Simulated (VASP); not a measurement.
Computed with LDA (Ceperley-Alder, Perdew-Zunger), VASP's LDA PAW potentials (set 64) (plane waves; VASP).

A VASP calculation is set up with these files.

### INCAR
```
SYSTEM = C
PREC = Accurate; ENCUT = 620; LREAL = .False.
LASPH = .True.
EDIFF = 1E-6; NELM = 100; ALGO = Normal
ISMEAR = 0; SIGMA = 0.05
IBRION = 2; NSW = 30; ISIF = 3
EDIFFG = -0.01
LWAVE = .False.; LCHARG = .False.
LATTICE_CONSTRAINTS = .FALSE. .FALSE. .TRUE.
```

KPOINTS:
```
Automatic mesh
0
Gamma
9 9 6
0 0 0
```

POSCAR:
```
C
1.0
  2.5754606732   0.0000000000   0.0000000000
  0.0000000000   2.5754606732   0.0000000000
  0.0000000000   0.0000000000   3.4506395157
C
4
Cart
  0.0000000000   0.0000000000   0.0000000000
  1.2877303366   0.0000000000   0.8626598789
  1.2877303366   1.2877303366   1.7253197578
  0.0000000000   1.2877303366   2.5879796368
```

POTCAR, in this order: C (LDA.64 set). Program: vasp_std.

The resulting files:

### OUTCAR
```
 ion  position               nearest neighbor table
   1  0.000  0.000  0.000-   2 1.55   4 1.55   4 1.55   2 1.55
   2  0.500  0.000  0.250-   1 1.55   3 1.55   3 1.55   1 1.55
   3  0.500  0.500  0.500-   2 1.55   4 1.55   2 1.55   4 1.55
   4  0.000  0.500  0.750-   1 1.55   3 1.55   1 1.55   3 1.55
  LATTYP: Found a simple tetragonal cell.
 ALAT       =     2.5754606732
 C/A-ratio  =     1.3398144851
 Subroutine PRICEL returns following result:
  LATTYP: Found a body centered tetragonal cell.
 ALAT       =     2.5754606732
 C/A-ratio  =     1.3398144851
 Subroutine GETGRP returns: Found 16 space group operations
The static configuration has the point symmetry D_2d.
 The point group associated with its full space group is D_4h.
The dynamic configuration has the point symmetry D_2d.
 Subroutine INISYM returns: Found 16 space group operations
 Subroutine IBZKPT returns following result:
 Found     60 irreducible k-points:

 Following reciprocal coordinates:
            Coordinates               Weight
  0.000000  0.000000  0.000000      1.000000
  0.111111  0.000000  0.000000      4.000000
  0.222222  0.000000  0.000000      4.000000
...
```

OSZICAR:
```
       N       E                     dE             d eps       ncg     rms          rms(c)
DAV:   1     0.333361749471E+02    0.33336E+02   -0.97086E+03  1440   0.150E+03
DAV:   2    -0.390844217698E+02   -0.72421E+02   -0.66371E+02  2028   0.226E+02
DAV:   3    -0.418675648683E+02   -0.27831E+01   -0.27641E+01  1884   0.420E+01
DAV:   4    -0.418978749919E+02   -0.30310E-01   -0.30248E-01  1808   0.475E+00
DAV:   5    -0.418984062355E+02   -0.53124E-03   -0.53086E-03  1832   0.575E-01    0.789E+00
DAV:   6    -0.407495047543E+02    0.11489E+01   -0.80342E-01  1644   0.700E+00    0.457E+00
DAV:   7    -0.403473103804E+02    0.40219E+00   -0.91025E-01  1632   0.755E+00    0.974E-01
DAV:   8    -0.403466340441E+02    0.67634E-03   -0.17599E-02  1784   0.115E+00    0.410E-02
DAV:   9    -0.403466297198E+02    0.43242E-05   -0.25612E-04  1776   0.137E-01    0.240E-02
DAV:  10    -0.403466346955E+02   -0.49756E-05   -0.85949E-06  1800   0.258E-02    0.461E-03
DAV:  11    -0.403466341136E+02    0.58185E-06   -0.13539E-06  1324   0.970E-03
   1 F= -.40346634E+02 E0= -.40346634E+02  d E =-.403466E+02
       N       E                     dE             d eps       ncg     rms          rms(c)
DAV:   1    -0.403627042062E+02   -0.16070E-01   -0.11763E+00  1528   0.107E+01    0.613E-01
DAV:   2    -0.403585705072E+02    0.41337E-02   -0.21737E-02  1828   0.134E+00    0.358E-01
DAV:   3    -0.403562066687E+02    0.23638E-02   -0.52279E-03  1608   0.572E-01    0.518E-02
DAV:   4    -0.403561987643E+02    0.79044E-05   -0.79810E-05  1744   0.822E-02    0.382E-02
DAV:   5    -0.403561908122E+02    0.79522E-05   -0.55635E-06  1652   0.244E-02    0.396E-03
DAV:   6    -0.403561907870E+02    0.25162E-07   -0.12588E-07  1040   0.394E-03
   2 F= -.40356191E+02 E0= -.40356191E+02  d E =-.955667E-02
       N       E                     dE             d eps       ncg     rms          rms(c)
DAV:   1    -0.403644220459E+02   -0.82312E-02   -0.18369E-01  1536   0.431E+00    0.242E-01
DAV:   2    -0.403637996494E+02    0.62240E-03   -0.34481E-03  1796   0.536E-01    0.141E-01
DAV:   3    -0.403634452507E+02    0.35440E-03   -0.75086E-04  1628   0.218E-01    0.194E-02
DAV:   4    -0.403634442852E+02    0.96547E-06   -0.11161E-05  1768   0.311E-02    0.147E-02
DAV:   5    -0.403634430842E+02    0.12010E-05   -0.70941E-07  1016   0.918E-03    0.135E-03
DAV:   6    -0.403634430865E+02   -0.22592E-08   -0.73794E-08   860   0.326E-03
   3 F= -.40363443E+02 E0= -.40363443E+02  d E =-.168090E-01
```

### OUTCAR
```
------------------------ aborting loop because EDIFF is reached ----------------------------------------
  FORCE on cell =-STRESS in cart. coord.  units (eV):
  Direction    XX          YY          ZZ          XY          YZ          ZX
  --------------------------------------------------------------------------------------
  Total       -4.8375690     -4.8375690     -0.0060352      0.0000000      0.0000000      0.0000000
  in kB     -333.3919317   -333.3919317     -0.4159280      0.0000000      0.0000000      0.0000000
  external PRESSURE =    -222.3999305 kB  Pullay stress =       0.0000000 kB
  volume of cell :       23.25
      direct lattice vectors                 reciprocal lattice vectors
     2.575460673  0.000000000  0.000000000     0.388280050  0.000000000  0.000000000
     0.000000000  2.575460673  0.000000000     0.000000000  0.388280050  0.000000000
     0.000000000  0.000000000  3.504877364     0.000000000  0.000000000  0.285316688
 POSITION                                       TOTAL-FORCE (eV/Angst)
 -----------------------------------------------------------------------------------
      0.00000      0.00000      0.00000        -0.000000     -0.000000     -0.000000
      1.28773      0.00000      0.87622        -0.000000      0.000000      0.000000
      1.28773      1.28773      1.75244         0.000000     -0.000000     -0.000000
      0.00000      1.28773      2.62866         0.000000      0.000000     -0.000000
 -----------------------------------------------------------------------------------
    total drift:                                0.000000      0.000000     -0.000000
  FREE ENERGIE OF THE ION-ELECTRON SYSTEM (eV)
  ---------------------------------------------------
  free  energy   TOTEN  =       -40.3634430865 eV

  energy  without entropy=      -40.3634430865  energy(sigma->0) =      -40.36344309

 reached required accuracy - stopping structural energy minimisation
```
(Selected blocks of OUTCAR.)

File CONTCAR:
```
C
   1.00000000000000
     2.5754606731999998    0.0000000000000000    0.0000000000000000
     0.0000000000000000    2.5754606731999998    0.0000000000000000
     0.0000000000000000    0.0000000000000000    3.5048773644289564
  C
     4
Direct
     0.0000000000000000    0.0000000000000000    0.0000000000000000
     0.5000000000000000    0.0000000000000000    0.2500000000000000
     0.5000000000000000    0.5000000000000000    0.5000000000000000
     0.0000000000000000    0.5000000000000000    0.7500000000000000
```

The compound is C in the diamond structure. This cell is a film held at an in-plane strain of +3 % and +3 %. Symmetry was kept, so distortions that lower it aren't found.
